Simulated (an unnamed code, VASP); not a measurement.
TaGa2: VASP beside the unnamed code

```
Ta Ga
1.0
     0.00000    2.92375    2.92375
     2.92375    0.00000    2.92375
     2.92375    2.92375    0.00000
Ta Ga
1 2
Direct
  0.00000 0.00000 0.00000
  0.25000 0.25000 0.25000
  0.75000 0.75000 0.75000
```

Change from the starting cell: species swapped into the NdH2 type (Fm-3m, No. 225).

Alike in both runs: task relaxation of cell and atoms; functional PBE; k mesh 6 × 6 × 6; occupations gaussian, width 0.1 eV; no spin polarisation.

|  | VASP | unnamed code |
| --- | --- | --- |
| version | VASP 6.6.1 | unnamed code |
| potentials or method | VASP PAW PBE potentials, release 64 (Ta_pv, Ga_d) | scalar-relativistic, plane waves, PAW |
| plane-wave cutoff (eV) | 600 | 420 |
| valence electrons in the cell | 37 | 39 |

The unnamed code gave:

| Item | Value |
| --- | --- |
| gap on the k mesh at the Fermi level, each at its own relaxed structure (eV) | none |
| relaxed volume (Å³/atom) | 20.14 |
| relaxed cell length with the largest relative difference (Å) | 4.405 |
| energy change over the relaxation (meV/atom) | -248 |

Q: Estimate VASP's values.

A: gap on the k mesh at the Fermi level, each at its own relaxed structure (eV): none; relaxed volume (Å³/atom): 20.19; relaxed cell length with the largest relative difference (Å): 4.408; energy change over the relaxation (meV/atom): -252.

A gap of «none» marks a metal or a gap that the smearing closes. The two sets of potentials don't hold the same shells in valence.

Caveats: the volume moved by over 15 % (VASP). Spin-orbit coupling is left out, which matters for the levels of Ta.

Time and hardware:

- unnamed code: 18 s of wall time on 1 thread of an Intel Xeon at 2.5 GHz (Skylake/Cascade Lake), started by `dft run input.yaml --threads 1 --pin off --max-ram 2560MiB --backend cpu --events-out ev --progress --plain --runs-dir out`.

Each time is that of a single run on a host shared with other jobs, which can slow it. The unnamed code's time covers its whole relaxation, of 5 steps. The unnamed code was a development build. These times show the scale of the cost.
